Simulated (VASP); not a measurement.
# CsCdH3 (Pm-3m) in VASP: notebook

CsCdH3 is run at these levels: r2SCAN; tasks: single point, relaxation of cell and atoms.

All numbers are computed with VASP 6.6.1; they aren't measurements. Logs are shortened: lines on timing, memory, paths and dates and some standing lists are left out, and cuts for length are marked.

## 1. The cell of the first run

Symmetry: Pm-3m, No. 221, cubic system. The conventional cell has a = 4.298 Å, b = 4.298 Å, c = 4.298 Å, α = 90.00°, β = 90.00°, γ = 90.00°. Within 4.0 Å of Cs (site symmetry m-3m) lie 12 H at 3.04 Å and 8 Cd at 3.72 Å. Within 2.8 Å of Cd (site symmetry m-3m) lie 6 H at 2.15 Å. H (site symmetry 4/mmm) has 2 Cd at 2.15 Å within 2.8 Å.

## 2. Single point, r2SCAN

POSCAR reads:

```
CsCdH3
1.0
    4.2977612976      0.0000000000      0.0000000000
    0.0000000000      4.2977612976      0.0000000000
    0.0000000000      0.0000000000      4.2977612976
Cs Cd H
1 1 3
Direct
    0.0000000000      0.0000000000      0.0000000000
    0.5000000000      0.5000000000      0.5000000000
    0.5000000000      0.0000000000      0.5000000000
    0.0000000000      0.5000000000      0.5000000000
    0.5000000000      0.5000000000      0.0000000000
```

INCAR.step1 reads:

```
PREC = Accurate
ENCUT = 520
ISMEAR = 0
SIGMA = 0.03
LREAL = False
LASPH = True
NELM = 100
NBANDS = 20
GGA = PE
ALGO = Normal
EDIFF = 1E-4
LWAVE = True
LCHARG = False
```

INCAR.step2 reads:

```
PREC = Accurate
ENCUT = 520
EDIFF = 1E-7
ISMEAR = 0
SIGMA = 0.03
LREAL = False
LASPH = True
NELM = 100
ALGO = Normal
ISIF = 2
LWAVE = False
LCHARG = True
METAGGA = R2SCAN
LMIXTAU = True
LELF = True
LVHAR = True
NBANDS = 20
ISTART = 1
```

KPOINTS reads:

```
Automatic mesh
0
Gamma
  6 6 6
```

Potentials or basis: VASP PAW PBE potentials, release 64 (Cs_sv, Cd, H).

The run is started by

```
$ cat potpaw_PBE.64/Cs_sv/POTCAR potpaw_PBE.64/Cd/POTCAR potpaw_PBE.64/H/POTCAR > POTCAR
$ cp INCAR.step1 INCAR
$ mpirun -np 1 vasp_std > vasp.out
$ cp INCAR.step2 INCAR
$ mpirun -np 1 vasp_std > vasp.out
```

OUTCAR:

```text
PREC = Accurate
   ENCUT = 520
   EDIFF = 1E-7
   ISMEAR = 0
   LREAL = False
   LASPH = True
   NELM = 100
   ISIF = 2
   METAGGA = R2SCAN
   ISTART = 1

 ion  position               nearest neighbor table
   1  0.000  0.000  0.000-
   2  0.500  0.500  0.500-   3 2.15   4 2.15   5 2.15   5 2.15   3 2.15   4 2.15
   3  0.500  0.000  0.500-   2 2.15   2 2.15
   4  0.000  0.500  0.500-   2 2.15   2 2.15
   5  0.500  0.500  0.000-   2 2.15   2 2.15

  LATTYP: Found a simple cubic cell.
 ALAT       =     4.2977612976

  Lattice vectors:

 A1 = (   4.2977612976,   0.0000000000,   0.0000000000)
 A2 = (   0.0000000000,   4.2977612976,   0.0000000000)
 A3 = (   0.0000000000,   0.0000000000,   4.2977612976)

Analysis of symmetry for initial positions (statically):
=====================================================================
 Subroutine PRICEL returns:
 Original cell was already a primitive cell.

 Routine SETGRP: Setting up the symmetry group for a
 simple cubic supercell.

 Subroutine GETGRP returns: Found 48 space group operations
 (whereof 48 operations were pure point group operations)
 out of a pool of 48 trial point group operations.

The static configuration has the point symmetry O_h .

Analysis of symmetry for dynamics (positions and initial velocities):
=====================================================================
 Subroutine PRICEL returns:
 Original cell was already a primitive cell.

 Routine SETGRP: Setting up the symmetry group for a
 simple cubic supercell.

 Subroutine GETGRP returns: Found 48 space group operations
 (whereof 48 operations were pure point group operations)
 out of a pool of 48 trial point group operations.

The dynamic configuration has the point symmetry O_h .

 Subroutine INISYM returns: Found 48 space group operations
 (whereof 48 operations are pure point group operations),
 and found     1 'primitive' translations

----------------------------------------------------------------------------------------

                                     Primitive cell

  volume of cell :      79.3829

  direct lattice vectors                    reciprocal lattice vectors
     4.297761298  0.000000000  0.000000000     0.232679279  0.000000000  0.000000000
     0.000000000  4.297761298  0.000000000     0.000000000  0.232679279  0.000000000
     0.000000000  0.000000000  4.297761298     0.000000000  0.000000000  0.232679279

  length of vectors
     4.297761298  4.297761298  4.297761298     0.232679279  0.232679279  0.232679279

  position of ions in fractional coordinates (direct lattice)
     0.000000000  0.000000000  0.000000000
     0.500000000  0.500000000  0.500000000
     0.500000000  0.000000000  0.500000000
     0.000000000  0.500000000  0.500000000
     0.500000000  0.500000000  0.000000000

  ion indices of the primitive-cell ions
   primitive index   ion index
                 1           1
                 2           2
                 3           3
                 4           4
                 5           5

----------------------------------------------------------------------------------------

 KPOINTS: Automatic mesh

Automatic generation of k-mesh.
 Grid dimensions read from file:
 generate k-points for:    6    6    6

 Generating k-lattice:

  Cartesian coordinates                     Fractional coordinates (reciprocal lattice)
     0.038779880  0.000000000  0.000000000     0.166666667  0.000000000  0.000000000
     0.000000000  0.038779880  0.000000000     0.000000000  0.166666667  0.000000000
     0.000000000  0.000000000  0.038779880     0.000000000  0.000000000  0.166666667

  Length of vectors
     0.038779880  0.038779880  0.038779880

  Shift w.r.t. Gamma in fractional coordinates (k-lattice)
     0.000000000  0.000000000  0.000000000

 Subroutine IBZKPT returns following result:
 ===========================================

 Found     20 irreducible k-points:

 Following reciprocal coordinates:
            Coordinates               Weight
  0.000000  0.000000  0.000000      1.000000
  0.166667  0.000000  0.000000      6.000000
  0.333333  0.000000  0.000000      6.000000
  0.500000  0.000000  0.000000      3.000000
  0.166667  0.166667  0.000000     12.000000
  0.333333  0.166667  0.000000     24.000000
[... 12 lines left out ...]
  0.500000  0.500000  0.333333      6.000000
  0.500000  0.500000  0.500000      1.000000
   k-points           NKPTS =     20   k-points in BZ     NKDIM =     20   number of bands    NBANDS=     20
   number of dos      NEDOS =    301   number of ions     NIONS =      5
   total plane-waves  NPLWV =  32768
   dimension x,y,z NGX =    32 NGY =   32 NGZ =   32
   dimension x,y,z NGXF=    64 NGYF=   64 NGZF=   64
   ions per type =               1   1   3
   NGX,Y,Z   is equivalent  to a cutoff of  12.38, 12.38, 12.38 a.u.
   NGXF,Y,Z  is equivalent  to a cutoff of  24.76, 24.76, 24.76 a.u.
 SYSTEM =  unknown system
   PREC   = accura    normal or accurate (medium, high low for compatibility)
   ISTART =      1    job   : 0-new  1-cont  2-samecut
   ICHARG =      0    charge: 1-file 2-atom 10-const
   ISPIN  =      1    spin polarized calculation?
   LNONCOLLINEAR =      F non collinear calculations
   LSORBIT =      F    spin-orbit coupling
   LASPH  =      T    aspherical Exc in radial PAW
   ENCUT  =  520.0 eV  38.22 Ry    6.18 a.u.   7.99  7.99  7.99*2*pi/ulx,y,z
   NELM   =    100;   NELMIN=  2; NELMDL=  0     # of ELM steps
   EDIFF  = 0.1E-06   stopping-criterion for ELM
   LREAL  =      F    real-space projection
   EDIFFG = 0.1E-05   stopping-criterion for IOM
   NSW    =      0    number of steps for IOM
   IBRION =     -1    ionic relax: 0-MD 1-quasi-New 2-CG
   NFREE  =      0    steps in history (QN), initial steepest desc. (CG)
   ISIF   =      2    stress and relaxation
   ISYM   =      2    0-nonsym 1-usesym 2-fastsym
   POTIM  = 0.5000    time-step for ionic-motion
   TEBEG  =    0.0;   TEEND  =   0.0 temperature during run
   PSTRESS=    0.0 pullay stress
   NELECT =      24.0000    total number of electrons
   NUPDOWN=      -1.0000    fix difference up-down
   EMIN   =  10.00;   EMAX   =-10.00  energy-range for DOS
   EFERMI =   0.00;   METHOD = LEGACY
   ISMEAR =     0;   SIGMA  =   0.03  broadening in eV -4-tet -1-fermi 0-gaus
   EFERMI_NEDOS =   21; number of points for ismear=-14 and -15
   IALGO  =     38    algorithm
   IMIX   =      4    mixing-type and parameters
     AMIX     =   0.40;   BMIX     =  1.00
     AMIX_MAG =   1.60;   BMIX_MAG =  1.00
  volume/ion in A,a.u.               =      15.88       107.14
  Fermi-wavevector in a.u.,A,eV,Ry     =   1.098760  2.076356 16.425962  1.207274
  Thomas-Fermi vector in A             =   2.235143
   LORBIT       =      0    0 simple, 1 ext, 2 COOP (PROOUT), +10 PAW based schemes
   METAGGA = R2SCAN    functional components
   LHFCALC =     F    Hartree Fock is set to
   AEXX    =    0.0000 exact exchange contribution
   IVDW    =     0    specifies the selected vdW correction
   LEPSILON=     F    determine dielectric tensor
   LRPA    =     F    only Hartree local field effects (RPA)
 non-spin polarized calculation
 Gauss-broadening in eV      SIGMA  =   0.03
  energy-cutoff  :      520.00
  volume of cell :       79.38
 maximum number of plane-waves:      2176
 NGX is ok and might be reduce to    32
   NGX = 15   NGY = 15   NGZ = 15

 number of electron      23.9999991 magnetization

 Free energy of the ion-electron system (eV)
  ---------------------------------------------------
  ext. energy  EPLUGINS =         0.00000000
  ---------------------------------------------------
  free energy    TOTEN  =       -55.76844182 eV

  energy without entropy =      -55.76822757  energy(sigma->0) =      -55.76833470

 E-fermi :   1.0841     XC(G=0):  -9.6764

 val. band max:        1.0749952573   @ k =   0.5000   0.0000   0.0000
 cond. band min:       1.1865802517   @ k =   0.5000   0.5000   0.3333
 fundamental gap:      0.1115849943
 Fermi energy:         1.0841322834

 k-point     1 :       0.0000    0.0000    0.0000
  band No.  band energies     occupation
      1     -20.6819      2.00000
      2      -7.6779      2.00000
      3      -7.6779      2.00000
      4      -7.1405      2.00000
      5      -7.1405      2.00000
      6      -7.1405      2.00000
[... 12 lines left out ...]
     19       9.4081      0.00000
     20       9.4081      0.00000

 k-point     2 :       0.1667    0.0000    0.0000
  band No.  band energies     occupation
      1     -20.6669      2.00000
      2      -7.7388      2.00000
      3      -7.6735      2.00000
      4      -7.2533      2.00000
      5      -7.2533      2.00000
      6      -7.2480      2.00000
[... 12 lines left out ...]
     19       9.5486      0.00000
     20       9.5486      0.00000

 k-point     3 :       0.3333    0.0000    0.0000
  band No.  band energies     occupation
      1     -20.6365      2.00000
      2      -8.1603      2.00000
      3      -7.6646      2.00000
      4      -7.3671      2.00000
      5      -7.3671      2.00000
      6      -7.2135      2.00000
[... 12 lines left out ...]
     19      10.0284      0.00000
     20      10.2286      0.00000

 k-point     4 :       0.5000    0.0000    0.0000
  band No.  band energies     occupation
      1     -20.6210      2.00000
      2      -8.3742      2.00000
      3      -7.6601      2.00000
      4      -7.4081      2.00000
      5      -7.4081      2.00000
      6      -7.1358      2.00000
[... 337 lines left out ...]
 k-point    19 :       0.5000    0.5000    0.3333
  band No.  band energies     occupation
      1     -20.5311      2.00000
      2      -7.8293      2.00000
      3      -7.8293      2.00000
      4      -7.7042      2.00000
      5      -7.2614      2.00000
      6      -7.1531      2.00000
[... 12 lines left out ...]
     19      10.4323      0.00000
     20      11.2769      0.00000

 k-point    20 :       0.5000    0.5000    0.5000
  band No.  band energies     occupation
      1     -20.5186      2.00000
      2      -7.8480      2.00000
      3      -7.8480      2.00000
      4      -7.8480      2.00000
      5      -7.1525      2.00000
      6      -7.1525      2.00000
[... 12 lines left out ...]
     19      10.1382      0.00000
     20      11.3843      0.00000

------------------------ aborting loop because EDIFF is reached ----------------------------------------

  FORCE on cell =-STRESS in cart. coord.  units (eV):
  Direction    XX          YY          ZZ          XY          YZ          ZX
  --------------------------------------------------------------------------------------
  -------------------------------------------------------------------------------------
  Total        0.0639823      0.0639823      0.0639823     -0.0000000      0.0000000      0.0000000
  in kB        1.2913492      1.2913492      1.2913492     -0.0000000      0.0000000      0.0000000
  external PRESSURE =       1.2913492 kB  Pullay stress =       0.0000000 kB

 VOLUME and BASIS-vectors are now :
 -----------------------------------------------------------------------------
  energy-cutoff  :      520.00
  volume of cell :       79.38
      direct lattice vectors                 reciprocal lattice vectors
     4.297761298  0.000000000  0.000000000     0.232679279  0.000000000  0.000000000
     0.000000000  4.297761298  0.000000000     0.000000000  0.232679279  0.000000000
     0.000000000  0.000000000  4.297761298     0.000000000  0.000000000  0.232679279

 POSITION                                       TOTAL-FORCE (eV/Angst)
 -----------------------------------------------------------------------------------
      0.00000      0.00000      0.00000         0.000000      0.000000      0.000000
      2.14888      2.14888      2.14888         0.000000      0.000000      0.000000
      2.14888      0.00000      2.14888         0.000000      0.000000      0.000000
      0.00000      2.14888      2.14888         0.000000      0.000000      0.000000
      2.14888      2.14888      0.00000         0.000000      0.000000      0.000000
 -----------------------------------------------------------------------------------
    total drift:                                0.000000     -0.000000     -0.000000

  FREE ENERGIE OF THE ION-ELECTRON SYSTEM (eV)
  ---------------------------------------------------
  free  energy   TOTEN  =       -55.7684418241 eV

  energy  without entropy=      -55.7682275665  energy(sigma->0) =      -55.76833470
```

Run time: 97 s. Hardware: 1 thread of Intel Xeon Platinum 8259CL at 2.50GHz (Skylake/Cascade Lake), shared host; peak memory 0.2 GiB.

What came out:

- Free energy: -55.7684 eV
- Pressure: 0.1 GPa
- Band gap on the k mesh: zero (bands 12 and 13 overlap by 0.80 eV)

Caveat: the PAW data sets were made with another functional, which shifts forces and pressure a little; spin-orbit coupling is left out, which moves the levels of the heavy elements.

## 3. Relaxation of cell and atoms, r2SCAN

This run uses another cell than the first one, of 17.60 Å³/atom.

Edit POSCAR of step 2 so:

```diff
@@ -2,5 +2,5 @@
 1.0
-    4.2977612976      0.0000000000      0.0000000000
-    0.0000000000      4.2977612976      0.0000000000
-    0.0000000000      0.0000000000      4.2977612976
+    4.4480076154      0.0000000000      0.0000000000
+    0.0000000000      4.4480076154      0.0000000000
+    0.0000000000      0.0000000000      4.4480076154
 Cs Cd H
```

INCAR.step1 reads:

```
ALGO = Normal
EDIFF = 1E-4
ENCUT = 600
GGA = PE
ISMEAR = 0
LASPH = T
LCHARG = F
LREAL = F
LWAVE = T
NELM = 60
PREC = Accurate
SIGMA = 0.03
```

INCAR.step2 reads:

```
ALGO = Normal
EDIFF = 1E-7
EDIFFG = -0.02
ENCUT = 600
IBRION = 2
ISIF = 3
ISMEAR = 0
ISTART = 1
LASPH = T
LCHARG = F
LMIXTAU = T
LREAL = F
LWAVE = F
METAGGA = R2SCAN
NELM = 60
NSW = 80
PREC = Accurate
SIGMA = 0.03
```

KPOINTS reads:

```
k-points
0
Gamma
  6 6 6
```

Potentials or basis: VASP PAW PBE potentials, release 64 (Cs_sv, Cd, H).

The run is started by

```
$ cat potpaw_PBE.64/Cs_sv/POTCAR potpaw_PBE.64/Cd/POTCAR potpaw_PBE.64/H/POTCAR > POTCAR
$ cp INCAR.step1 INCAR
$ mpirun -np 1 vasp_std > vasp.out
$ cp INCAR.step2 INCAR
$ mpirun -np 1 vasp_std > vasp.out
```

Wall time 6.8 min (1 thread of Intel Xeon Platinum 8259CL at 2.50GHz (Skylake/Cascade Lake), shared host); peak memory 0.25 GiB.

The run converged. Its results:

```
Free energy                           : -55.7725 eV
Relaxed volume                        : 15.94 Å³/atom
Relaxed cell                          : a = 4.303 Å, b = 4.303 Å, c = 4.303 Å, α = 90.00°, β = 90.00°, γ = 90.00°
Space group after relaxing (to 0.1 Å) : Pm-3m (No. 221)
Energy gained by relaxing             : 17.4 meV/atom
Ionic steps                           : 4
Pressure after relaxing               : 0.0 GPa
Band gap on the k mesh                : zero (bands 12 and 13 overlap by 0.79 eV)
```

Step by step:
| step | energy change (eV) | largest force (eV/Å) | pressure (GPa) | volume (Å³) |
| --- | --- | --- | --- | --- |
| 1 | 0.0000 | 0.0000 | -3.08 | 88.00 |
| 2 | -0.0642 | 0.0000 | -1.71 | 83.77 |
| 3 | -0.0866 | 0.0000 | -0.21 | 80.15 |
| 4 | -0.0869 | 0.0000 | 0.01 | 79.68 |

Final structure:
```xyz
5
Lattice="4.3031 0.0000 0.0000 0.0000 4.3031 0.0000 0.0000 0.0000 4.3031" Properties=species:S:1:pos:R:3 pbc="T T T"
Cs    0.0000    0.0000    0.0000
Cd    2.1516    2.1516    2.1516
H     2.1516    0.0000    2.1516
H     0.0000    2.1516    2.1516
H     2.1516    2.1516    0.0000
```

Levels at points of the mesh, in eV from the Fermi level:
```tsv
k point	band 8	band 9	band 10	band 11	band 12	band 13	band 14	band 15	band 16
(0.00, 0.00, 0.00)	-8.05	-8.05	-6.42	-0.49	-0.49	4.94	4.94	4.94	6.52
(0.50, 0.00, 0.00)	-7.69	-7.69	-3.95	-3.55	-0.01	3.64	3.64	4.13	6.50
(0.50, 0.50, 0.00)	-8.23	-7.88	-4.17	-2.39	-2.39	3.76	4.11	5.89	6.04
(0.50, 0.50, 0.50)	-7.82	-7.82	-3.45	-3.45	-3.45	-0.80	7.84	7.84	7.84
```

Caveat: the PAW data sets were made with another functional, which shifts forces and pressure a little; spin-orbit coupling is left out, which moves the levels of the heavy elements.

The gap in the log of VASP goes by the Fermi energy; the results here count the filled bands.